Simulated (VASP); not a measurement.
# LiTi (Cm) in VASP: reference runs

Reference runs on LiTi: the cell as given.

All numbers are computed with VASP 6.6.1; they aren't measurements. Logs are shortened: lines on timing, memory, paths and dates and some standing lists are left out, and cuts for length are marked.

## Step 1: The crystal as given

It takes space group Cm (No. 8, monoclinic). Conventional cell: a = 4.471 Å, b = 2.654 Å, c = 4.597 Å, α = 90.00°, β = 102.49°, γ = 90.00°. Li (site symmetry m) is surrounded by 3 Ti at 2.51 to 2.58 Å and 6 Li at 2.60 to 2.65 Å. Ti (site symmetry m) has 3 Li at 2.51 to 2.58 Å and 6 Ti at 2.60 to 2.65 Å as nearest neighbours.

The cell was built by a generator and needn't be a form met in nature.

## Step 2: Single point, PBE

The input, INCAR:

```
PREC     = Accurate       # precision mode
ENCUT    = 520            # plane-wave cutoff, eV
EDIFF    = 1E-7           # SCF threshold, eV
ISMEAR   = -1             # smearing method
SIGMA    = 0.05           # smearing width, eV
LREAL    = False          # projectors in reciprocal space
LASPH    = True           # aspherical terms in the spheres
NELM     = 60             # most SCF steps
ALGO     = Normal         # electronic algorithm
ISIF     = 2              # what is computed and relaxed
LWAVE    = False          # write WAVECAR
LCHARG   = True           # write CHGCAR
GGA      = PE             # functional
LELF     = True           # ELF
LVHAR    = True         
NBANDS   = 14             # bands
```

The input, KPOINTS:

```
regular mesh
0
Gamma
  12 12 6
```

The input, POSCAR:

```
LiTi
1.0
    2.2355765700     -1.3268297300      0.0000000000
    2.2355765700      1.3268297300      0.0000000000
   -0.9941912000      0.0000000000      4.4879462700
Li Ti
1 1
Direct
    0.3281259500      0.3281259500      0.2456516200
    0.6718660600      0.6718660600      0.7543493500
```

Potentials or basis: VASP PAW PBE potentials, release 64 (Li_sv, Ti_sv).

Command:

```sh
> cat potpaw_PBE.64/Li_sv/POTCAR potpaw_PBE.64/Ti_sv/POTCAR > POTCAR
> mpirun -np 1 vasp_std > vasp.out
```

OUTCAR:

```text
PREC = Accurate
   ENCUT = 520
   EDIFF = 1E-7
   ISMEAR = -1
   LREAL = False
   LASPH = True
   NELM = 60
   ISIF = 2
   GGA = PE

 ion  position               nearest neighbor table
   1  0.328  0.328  0.246-   2 2.51   2 2.58   2 2.58
   2  0.672  0.672  0.754-   1 2.51   1 2.58   1 2.58

  LATTYP: Found a base centered monoclinic cell.
 ALAT       =     4.4711531400
 B/A-ratio  =     0.5935067256
 C/A-ratio  =     1.0280896895
 COS(beta)  =    -0.2162814965

  Lattice vectors:

 A1 = (   2.2355765700,  -1.3268297300,   0.0000000000)
 A2 = (   2.2355765700,   1.3268297300,   0.0000000000)
 A3 = (  -0.9941912000,   0.0000000000,   4.4879462700)

Analysis of symmetry for initial positions (statically):
=====================================================================
 Subroutine PRICEL returns:
 Original cell was already a primitive cell.

 Routine SETGRP: Setting up the symmetry group for a
 base centered monoclinic supercell.

 Subroutine GETGRP returns: Found  2 space group operations
 (whereof  2 operations were pure point group operations)
 out of a pool of  4 trial point group operations.

The static configuration has the point symmetry C_1h.

Analysis of symmetry for dynamics (positions and initial velocities):
=====================================================================
 Subroutine PRICEL returns:
 Original cell was already a primitive cell.

 Routine SETGRP: Setting up the symmetry group for a
 base centered monoclinic supercell.

 Subroutine GETGRP returns: Found  2 space group operations
 (whereof  2 operations were pure point group operations)
 out of a pool of  4 trial point group operations.

The dynamic configuration has the point symmetry C_1h.

 Subroutine INISYM returns: Found  2 space group operations
 (whereof  2 operations are pure point group operations),
 and found     1 'primitive' translations

----------------------------------------------------------------------------------------

                                     Primitive cell

  volume of cell :      26.6246

  direct lattice vectors                    reciprocal lattice vectors
     2.235576570 -1.326829730  0.000000000     0.223655949 -0.376838104  0.049545329
     2.235576570  1.326829730  0.000000000     0.223655949  0.376838104  0.049545329
    -0.994191200  0.000000000  4.487946270     0.000000000  0.000000000  0.222819067

  length of vectors
     2.599669158  2.599669158  4.596746443     0.441003039  0.441003039  0.222819067

  position of ions in fractional coordinates (direct lattice)
     0.328125950  0.328125950  0.245651620
     0.671866060  0.671866060  0.754349350

  ion indices of the primitive-cell ions
   primitive index   ion index
                 1           1
                 2           2

----------------------------------------------------------------------------------------

 KPOINTS: regular mesh

Automatic generation of k-mesh.
 Grid dimensions read from file:
 generate k-points for:   12   12    6

 Generating k-lattice:

  Cartesian coordinates                     Fractional coordinates (reciprocal lattice)
     0.018637996 -0.031403175  0.004128777     0.083333333  0.000000000 -0.000000000
     0.018637996  0.031403175  0.004128777     0.000000000  0.083333333 -0.000000000
     0.000000000  0.000000000  0.037136511     0.000000000  0.000000000  0.166666667

  Length of vectors
     0.036750253  0.036750253  0.037136511

  Shift w.r.t. Gamma in fractional coordinates (k-lattice)
     0.000000000  0.000000000  0.000000000

 Subroutine IBZKPT returns following result:
 ===========================================

 Found    242 irreducible k-points:

 Following reciprocal coordinates:
            Coordinates               Weight
  0.000000  0.000000  0.000000      1.000000
  0.083333 -0.000000 -0.000000      4.000000
  0.166667 -0.000000 -0.000000      4.000000
  0.250000 -0.000000  0.000000      4.000000
  0.333333 -0.000000 -0.000000      4.000000
  0.416667 -0.000000  0.000000      4.000000
[... 16 lines left out ...]
  0.500000  0.166667 -0.000000      4.000000
 -0.416667  0.166667  0.000000      4.000000
 [... further k-points ...]
   k-points           NKPTS =    242   k-points in BZ     NKDIM =    242   number of bands    NBANDS=     14
   number of dos      NEDOS =    301   number of ions     NIONS =      2
   total plane-waves  NPLWV =  14400
   dimension x,y,z NGX =    20 NGY =   20 NGZ =   36
   dimension x,y,z NGXF=    40 NGYF=   40 NGZF=   72
   ions per type =               1   1
   NGX,Y,Z   is equivalent  to a cutoff of  12.79, 12.79, 13.02 a.u.
   NGXF,Y,Z  is equivalent  to a cutoff of  25.58, 25.58, 26.04 a.u.
 SYSTEM =  unknown system
   PREC   = accura    normal or accurate (medium, high low for compatibility)
   ISTART =      0    job   : 0-new  1-cont  2-samecut
   ICHARG =      2    charge: 1-file 2-atom 10-const
   ISPIN  =      1    spin polarized calculation?
   LNONCOLLINEAR =      F non collinear calculations
   LSORBIT =      F    spin-orbit coupling
   LASPH  =      T    aspherical Exc in radial PAW
   ENCUT  =  520.0 eV  38.22 Ry    6.18 a.u.   4.83  4.83  8.55*2*pi/ulx,y,z
   NELM   =     60;   NELMIN=  2; NELMDL= -5     # of ELM steps
   EDIFF  = 0.1E-06   stopping-criterion for ELM
   LREAL  =      F    real-space projection
   EDIFFG = 0.1E-05   stopping-criterion for IOM
   NSW    =      0    number of steps for IOM
   IBRION =     -1    ionic relax: 0-MD 1-quasi-New 2-CG
   NFREE  =      0    steps in history (QN), initial steepest desc. (CG)
   ISIF   =      2    stress and relaxation
   ISYM   =      2    0-nonsym 1-usesym 2-fastsym
   POTIM  = 0.5000    time-step for ionic-motion
   TEBEG  =    0.0;   TEEND  =   0.0 temperature during run
   PSTRESS=    0.0 pullay stress
   NELECT =      15.0000    total number of electrons
   NUPDOWN=      -1.0000    fix difference up-down
   EMIN   =  10.00;   EMAX   =-10.00  energy-range for DOS
   EFERMI =   0.00;   METHOD = LEGACY
   ISMEAR =    -1;   SIGMA  =   0.05  broadening in eV -4-tet -1-fermi 0-gaus
   EFERMI_NEDOS =   21; number of points for ismear=-14 and -15
   IALGO  =     38    algorithm
   IMIX   =      4    mixing-type and parameters
     AMIX     =   0.40;   BMIX     =  1.00
     AMIX_MAG =   1.60;   BMIX_MAG =  1.00
  volume/ion in A,a.u.               =      13.31        89.84
  Fermi-wavevector in a.u.,A,eV,Ry     =   1.352107  2.555112 24.874087  1.828194
  Thomas-Fermi vector in A             =   2.479473
   LORBIT       =      0    0 simple, 1 ext, 2 COOP (PROOUT), +10 PAW based schemes
   GGA     = PE    functional components
   LHFCALC =     F    Hartree Fock is set to
   AEXX    =    0.0000 exact exchange contribution
   IVDW    =     0    specifies the selected vdW correction
   LEPSILON=     F    determine dielectric tensor
   LRPA    =     F    only Hartree local field effects (RPA)
 non-spin polarized calculation
  energy-cutoff  :      520.00
  volume of cell :       26.62
 maximum number of plane-waves:       733
   NGX =  9   NGY =  9   NGZ = 17

 number of electron      15.0000000 magnetization

 Free energy of the ion-electron system (eV)
  ---------------------------------------------------
  ext. energy  EPLUGINS =         0.00000000
  ---------------------------------------------------
  free energy    TOTEN  =        -8.68006298 eV

  energy without entropy =       -8.65994597  energy(sigma->0) =       -8.67000448

 E-fermi :   6.4405     XC(G=0): -10.6043

 val. band max:        6.4403384820   @ k =   0.5000   0.2500   0.5000
 cond. band min:       6.4435376565   @ k =  -0.0833  -0.0833   0.1667
 fundamental gap:      0.0031991745
 Fermi energy:         6.4405457379

 k-point     1 :       0.0000    0.0000    0.0000
  band No.  band energies     occupation
      1     -49.9006      2.00000
      2     -38.7174      2.00000
      3     -26.2123      2.00000
      4     -25.4369      2.00000
      5     -25.3731      2.00000
      6       1.2160      2.00000
      7       4.9470      2.00000
      8       6.5830      0.10954
      9       7.6472      0.00000
     10       8.1186      0.00000
     11      10.0450      0.00000
     12      10.1727      0.00000
     13      14.1148      0.00000
     14      24.2125      0.00000

 k-point     2 :       0.0833   -0.0000   -0.0000
  band No.  band energies     occupation
      1     -49.8838      2.00000
      2     -38.7129      2.00000
      3     -26.1979      2.00000
      4     -25.5156      2.00000
      5     -25.4028      2.00000
      6       1.4379      2.00000
      7       5.0990      2.00000
      8       6.4603      0.80529
      9       7.5234      0.00000
     10       8.2407      0.00000
     11      10.0702      0.00000
     12      10.2699      0.00000
     13      14.1147      0.00000
     14      23.2764      0.00000

 k-point     3 :       0.1667   -0.0000   -0.0000
  band No.  band energies     occupation
      1     -49.8374      2.00000
      2     -38.7008      2.00000
      3     -26.1586      2.00000
      4     -25.7525      2.00000
      5     -25.4579      2.00000
      6       2.0492      2.00000
      7       5.4792      2.00000
      8       6.1661      1.99177
      9       7.1626      0.00000
     10       8.7453      0.00000
     11       9.9355      0.00000
     12      10.7357      0.00000
     13      14.1123      0.00000
     14      20.7971      0.00000

 k-point     4 :       0.2500   -0.0000    0.0000
  band No.  band energies     occupation
      1     -49.7732      2.00000
      2     -38.6842      2.00000
      3     -26.1066      2.00000
      4     -26.0717      2.00000
      5     -25.5266      2.00000
      6       2.8963      2.00000
      7       5.5902      2.00000
      8       5.9033      1.99996
      9       7.1857      0.00000
     10       9.5520      0.00000
     11       9.7437      0.00000
     12      11.3996      0.00000
     13      14.0583      0.00000
     14      18.4975      0.00000

 k-point     5 :       0.3333   -0.0000   -0.0000
  band No.  band energies     occupation
      1     -49.7083      2.00000
      2     -38.6675      2.00000
      3     -26.3882      2.00000
      4     -26.0492      2.00000
      5     -25.5936      2.00000
      6       3.7105      2.00000
      7       5.2898      2.00000
      8       5.7501      2.00000
      9       7.9104      0.00000
     10       9.5561      0.00000
     11      10.4765      0.00000
[... 276 lines left out ...]
 k-point    22 :       0.4167    0.1667   -0.0000
  band No.  band energies     occupation
      1     -49.6751      2.00000
      2     -38.6593      2.00000
      3     -26.4079      2.00000
      4     -26.0219      2.00000
      5     -25.7633      2.00000
      6       4.4030      2.00000
      7       5.5149      2.00000
      8       6.0584      1.99904
      9       7.1941      0.00000
     10       8.7568      0.00000
     11      11.0228      0.00000
     12      12.4720      0.00000
     13      14.6971      0.00000
     14      16.0443      0.00000

 k-point    23 :       0.5000    0.1667   -0.0000
  band No.  band energies     occupation
      1     -49.6358      2.00000
      2     -38.6493      2.00000
      3     -26.5516      2.00000
      4     -25.9899      2.00000
      5     -25.8488      2.00000
      6       4.8835      2.00000
      7       5.4005      2.00000
      8       6.4069      1.32401
      9       7.6638      0.00000
     10       8.3647      0.00000
     11      11.2315      0.00000
     12      13.0449      0.00000
     13      14.2236      0.00000
     14      16.4050      0.00000

 k-point    24 :      -0.4167    0.1667    0.0000
  band No.  band energies     occupation
      1     -49.6239      2.00000
      2     -38.6462      2.00000
      3     -26.5862      2.00000
      4     -25.9810      2.00000
      5     -25.8867      2.00000
      6       4.9422      2.00000
      7       5.4150      2.00000
      8       6.7228      0.00704
      9       7.7663      0.00000
     10       8.2220      0.00000
     11      11.1985      0.00000
     12      12.9595      0.00000
     13      14.8227      0.00000
     14      16.3513      0.00000

 [... further k-points ...]

------------------------ aborting loop because EDIFF is reached ----------------------------------------

  FORCE on cell =-STRESS in cart. coord.  units (eV):
  Direction    XX          YY          ZZ          XY          YZ          ZX
  --------------------------------------------------------------------------------------
  -------------------------------------------------------------------------------------
  Total        2.1624294      2.4869734      4.6234747      0.0000000      0.0000000      0.4318193
  in kB      130.1278116    149.6577934    278.2253403      0.0000000      0.0000000     25.9854509
  external PRESSURE =     186.0036484 kB  Pullay stress =       0.0000000 kB

 VOLUME and BASIS-vectors are now :
 -----------------------------------------------------------------------------
  energy-cutoff  :      520.00
  volume of cell :       26.62
      direct lattice vectors                 reciprocal lattice vectors
     2.235576570 -1.326829730  0.000000000     0.223655949 -0.376838104  0.049545329
     2.235576570  1.326829730  0.000000000     0.223655949  0.376838104  0.049545329
    -0.994191200  0.000000000  4.487946270     0.000000000  0.000000000  0.222819067

 POSITION                                       TOTAL-FORCE (eV/Angst)
 -----------------------------------------------------------------------------------
      1.22288      0.00000      1.10247        -0.159431      0.000000      0.194143
      2.25405      0.00000      3.38548         0.159431      0.000000     -0.194143
 -----------------------------------------------------------------------------------
    total drift:                                0.000140     -0.000000      0.000405

  FREE ENERGIE OF THE ION-ELECTRON SYSTEM (eV)
  ---------------------------------------------------
  free  energy   TOTEN  =        -8.6800629786 eV

  energy  without entropy=       -8.6599459722  energy(sigma->0) =       -8.67000448
```

Wall time 2.1 min (1 thread of Intel Xeon Platinum 8375C at 2.90GHz (Ice Lake), shared host); peak memory 0.2 GiB.

Results:

| Quantity | Value |
| --- | --- |
| Free energy | -8.6801 eV |
| Largest force | 0.251 eV/Å |
| Band gap on the k mesh | none (metal or under the smearing width) |

Forces on the atoms (eV/Å):
```
Li  -0.159  0.000  0.194
Ti   0.159  0.000 -0.194
```

Caveat: the cutoff is under 1.25 times the usual one of these potentials, so pressure, stress and relaxed cells hold a basis-set (Pulay) error.
